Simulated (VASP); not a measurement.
# SrPb (Cmcm) in VASP: single point with PBEsol

Aim: the single point of SrPb with PBEsol.

Everything below comes from runs of VASP 6.6.1. Logs are shortened: lines on timing, memory, paths and dates and some standing lists are left out, and cuts for length are marked.

## 1. The cell of the first run

The structure is orthorhombic, space group Cmcm (No. 63). Conventional cell: a = 5.031 Å, b = 12.175 Å, c = 4.622 Å, α = 90.00°, β = 90.00°, γ = 90.00°. Within 4.7 Å of Sr (site symmetry m2m) lie 7 Pb at 3.43 to 3.66 Å and 8 Sr at 4.00 to 4.62 Å. Pb (site symmetry m2m) has 2 Pb at 3.09 Å and 7 Sr at 3.43 to 3.66 Å within 4.1 Å.

## 2. Single point, PBEsol

Contents of INCAR:

```
PREC = Accurate
ENCUT = 520
EDIFF = 1E-6
ISMEAR = 0
SIGMA = 0.05
LREAL = F
LASPH = T
NELM = 100
ALGO = Normal
ISIF = 2
LWAVE = F
LCHARG = F
GGA = PS
NBANDS = 32
```

Contents of KPOINTS:

```
regular mesh
0
Gamma
  8 8 8
```

Contents of POSCAR:

```
SrPb
1.0
    2.5155151701     -6.0877339667      0.0000000000
    2.5155151701      6.0877339667      0.0000000000
    0.0000000000      0.0000000000      4.6215627602
Sr Pb
2 2
Direct
    0.8660971392      0.1339028608      0.2500000000
    0.1339028608      0.8660971392      0.7500000000
    0.5844114919      0.4155885081      0.2500000000
    0.4155885081      0.5844114919      0.7500000000
```

Potentials or basis: VASP PAW PBE potentials, release 64 (Sr_sv, Pb_d).

The run is started by

```bash
$ cat potpaw_PBE.64/Sr_sv/POTCAR potpaw_PBE.64/Pb_d/POTCAR > POTCAR
$ mpirun -np 1 vasp_std > vasp.out
```

OUTCAR:

```text
PREC = Accurate
   ENCUT = 520
   EDIFF = 1E-6
   ISMEAR = 0
   LREAL = F
   LASPH = T
   NELM = 100
   ISIF = 2
   GGA = PS

 ion  position               nearest neighbor table
   1  0.866  0.134  0.250-   3 3.43   4 3.47   4 3.47   4 3.47   4 3.47   3 3.66   3 3.66   2 4.00
                             2 4.00   2 4.43   2 4.43   2 4.43   2 4.43
   2  0.134  0.866  0.750-   4 3.43   3 3.47   3 3.47   3 3.47   3 3.47   4 3.66   4 3.66   1 4.00
                             1 4.00   1 4.43   1 4.43   1 4.43   1 4.43
   3  0.584  0.416  0.250-   4 3.09   4 3.09   1 3.43   2 3.47   2 3.47   2 3.47   2 3.47   1 3.66
                             1 3.66
   4  0.416  0.584  0.750-   3 3.09   3 3.09   2 3.43   1 3.47   1 3.47   1 3.47   1 3.47   2 3.66
                             2 3.66

  LATTYP: Found a base centered orthorhombic cell.
 ALAT       =     5.0310303402
 B/A-ratio  =     2.4200744400
 C/A-ratio  =     0.9186115860

  Lattice vectors:

 A1 = (   2.5155151701,  -6.0877339667,   0.0000000000)
 A2 = (   2.5155151701,   6.0877339667,   0.0000000000)
 A3 = (   0.0000000000,   0.0000000000,   4.6215627602)

Analysis of symmetry for initial positions (statically):
=====================================================================
 Subroutine PRICEL returns:
 Original cell was already a primitive cell.

 Routine SETGRP: Setting up the symmetry group for a
 base centered orthorhombic supercell.

 Subroutine GETGRP returns: Found  8 space group operations
 (whereof  4 operations were pure point group operations)
 out of a pool of  8 trial point group operations.

The static configuration has the point symmetry C_2h.
 The point group associated with its full space group is D_2h.

Analysis of symmetry for dynamics (positions and initial velocities):
=====================================================================
 Subroutine PRICEL returns:
 Original cell was already a primitive cell.

 Routine SETGRP: Setting up the symmetry group for a
 base centered orthorhombic supercell.

 Subroutine GETGRP returns: Found  8 space group operations
 (whereof  4 operations were pure point group operations)
 out of a pool of  8 trial point group operations.

The dynamic configuration has the point symmetry C_2h.
 The point group associated with its full space group is D_2h.

 Subroutine INISYM returns: Found  8 space group operations
[... 99 lines left out ...]
   ENCUT  =  520.0 eV  38.22 Ry    6.18 a.u.  12.25 12.25  8.59*2*pi/ulx,y,z
   NELM   =    100;   NELMIN=  2; NELMDL= -5     # of ELM steps
   EDIFF  = 0.1E-05   stopping-criterion for ELM
   LREAL  =      F    real-space projection
   EDIFFG = 0.1E-04   stopping-criterion for IOM
   NSW    =      0    number of steps for IOM
   IBRION =     -1    ionic relax: 0-MD 1-quasi-New 2-CG
   NFREE  =      0    steps in history (QN), initial steepest desc. (CG)
   ISIF   =      2    stress and relaxation
   ISYM   =      2    0-nonsym 1-usesym 2-fastsym
   POTIM  = 0.5000    time-step for ionic-motion
   TEBEG  =    0.0;   TEEND  =   0.0 temperature during run
   PSTRESS=    0.0 pullay stress
   NELECT =      48.0000    total number of electrons
   NUPDOWN=      -1.0000    fix difference up-down
   EMIN   =  10.00;   EMAX   =-10.00  energy-range for DOS
   EFERMI =   0.00;   METHOD = LEGACY
   ISMEAR =     0;   SIGMA  =   0.05  broadening in eV -4-tet -1-fermi 0-gaus
   EFERMI_NEDOS =   21; number of points for ismear=-14 and -15
   IALGO  =     38    algorithm
   IMIX   =      4    mixing-type and parameters
     AMIX     =   0.40;   BMIX     =  1.00
     AMIX_MAG =   1.60;   BMIX_MAG =  1.00
  volume/ion in A,a.u.               =      35.39       238.80
  Fermi-wavevector in a.u.,A,eV,Ry     =   1.141620  2.157348 17.732410  1.303295
  Thomas-Fermi vector in A             =   2.278319
   LORBIT       =      0    0 simple, 1 ext, 2 COOP (PROOUT), +10 PAW based schemes
   GGA     = PS    functional components
   LHFCALC =     F    Hartree Fock is set to
   AEXX    =    0.0000 exact exchange contribution
   IVDW    =     0    specifies the selected vdW correction
   LEPSILON=     F    determine dielectric tensor
   LRPA    =     F    only Hartree local field effects (RPA)
 non-spin polarized calculation
 Gauss-broadening in eV      SIGMA  =   0.05
  energy-cutoff  :      520.00
  volume of cell :      141.55
 maximum number of plane-waves:      3845
 NGX is ok and might be reduce to    50
   NGX = 25   NGY = 25   NGZ = 17

 number of electron      48.0000003 magnetization

 Free energy of the ion-electron system (eV)
  ---------------------------------------------------
  ext. energy  EPLUGINS =         0.00000000
  ---------------------------------------------------
  free energy    TOTEN  =       -14.00303694 eV

  energy without entropy =      -14.00097531  energy(sigma->0) =      -14.00200612

 E-fermi :   4.3685     XC(G=0):  -9.1472

 val. band max:        4.3659232475   @ k =  -0.2500   0.2500   0.3750
 cond. band min:       4.3914929399   @ k =   0.3750   0.3750   0.0000
 fundamental gap:      0.0255696924
 Fermi energy:         4.3685385655

 k-point     1 :       0.0000    0.0000    0.0000
  band No.  band energies     occupation
      1     -31.5205      2.00000
      2     -31.5023      2.00000
      3     -13.7069      2.00000
      4     -13.5913      2.00000
      5     -13.5621      2.00000
      6     -13.5563      2.00000
[... 829 lines left out ...]
     31       8.1046      0.00000
     32       8.4157      0.00000

 [... further k-points ...]

------------------------ aborting loop because EDIFF is reached ----------------------------------------

  FORCE on cell =-STRESS in cart. coord.  units (eV):
  Direction    XX          YY          ZZ          XY          YZ          ZX
  --------------------------------------------------------------------------------------
  -------------------------------------------------------------------------------------
  Total        0.0250042      0.0217063      0.0174603      0.0000000      0.0000000      0.0000000
  in kB        0.2830234      0.2456946      0.1976331      0.0000000      0.0000000      0.0000000
  external PRESSURE =       0.2421171 kB  Pullay stress =       0.0000000 kB

 VOLUME and BASIS-vectors are now :
 -----------------------------------------------------------------------------
  energy-cutoff  :      520.00
  volume of cell :      141.55
      direct lattice vectors                 reciprocal lattice vectors
     2.515515170 -6.087733967  0.000000000     0.198766442 -0.082132367  0.000000000
     2.515515170  6.087733967  0.000000000     0.198766442  0.082132367  0.000000000
     0.000000000  0.000000000  4.621562760     0.000000000  0.000000000  0.216377025

 POSITION                                       TOTAL-FORCE (eV/Angst)
 -----------------------------------------------------------------------------------
      2.51552     -4.45740      1.15539         0.000000      0.001396     -0.000000
      2.51552      4.45740      3.46617         0.000000     -0.001396     -0.000000
      2.51552     -1.02775      1.15539         0.000000      0.004367     -0.000000
      2.51552      1.02775      3.46617         0.000000     -0.004367      0.000000
 -----------------------------------------------------------------------------------
    total drift:                                0.000000      0.000000     -0.000000

  FREE ENERGIE OF THE ION-ELECTRON SYSTEM (eV)
  ---------------------------------------------------
  free  energy   TOTEN  =       -14.0030369353 eV

  energy  without entropy=      -14.0009753065  energy(sigma->0) =      -14.00200612
```

stdout:

```text
POSCAR found type information on POSCAR SrPb
 POSCAR found :  2 types and       4 ions
 scaLAPACK will be used
 -----------------------------------------------------------------------------
|                                                                             |
|                                                                             |
|     You enforced a specific xc type in the INCAR file but a different       |
|     I HOPE YOU KNOW WHAT YOU ARE DOING!                                     |
|                                                                             |
 -----------------------------------------------------------------------------

 LDA part: xc-table for (Slater+PW92), standard interpolation
 POSCAR, INCAR and KPOINTS ok, starting setup
 FFT: planning ... GRIDC
 FFT: planning ... GRID_SOFT
 FFT: planning ... GRID
 WAVECAR not read
 entering main loop
```

It took 5.9 min on 1 thread of Intel Xeon Platinum 8488C (Sapphire Rapids), shared host; peak memory 0.57 GiB.

What came out:

```yaml
Free_energy: -14.0030 eV
Pressure: 0.0 GPa
Largest_force: 0.004 eV/Å
Band_gap_on_the_k_mesh: zero (bands 24 and 25 overlap by 1.10 eV)
```

Forces in eV/Å, atoms in the order of the input:
```
Sr   0.000  0.001  0.000
Sr   0.000 -0.001  0.000
Pb   0.000  0.004  0.000
Pb   0.000 -0.004  0.000
```

Levels at points of the mesh, in eV from the Fermi level:
| k point | band 22 | band 23 | band 24 | band 25 | band 26 | band 27 |
| --- | --- | --- | --- | --- | --- | --- |
| (0.00, 0.00, 0.00) | -1.18 | -0.81 | 0.17 | 0.74 | 0.96 | 2.01 |
| (0.50, 0.00, 0.00) | -2.02 | -1.29 | -0.92 | 0.79 | 1.10 | 2.09 |
| (0.50, 0.50, 0.00) | -1.07 | -0.88 | -0.78 | 0.31 | 1.89 | 1.94 |
| (0.00, 0.00, 0.50) | -2.28 | -0.92 | -0.92 | -0.26 | -0.26 | 2.21 |
| (0.50, 0.00, 0.50) | -2.26 | -1.43 | -1.43 | 0.26 | 0.26 | 2.90 |
| (0.50, 0.50, 0.50) | -3.24 | -0.66 | -0.66 | 0.99 | 0.99 | 2.78 |

Caveat: the PAW data sets were made with another functional, which shifts forces and pressure a little; spin-orbit coupling is left out, which moves the levels of the heavy elements.
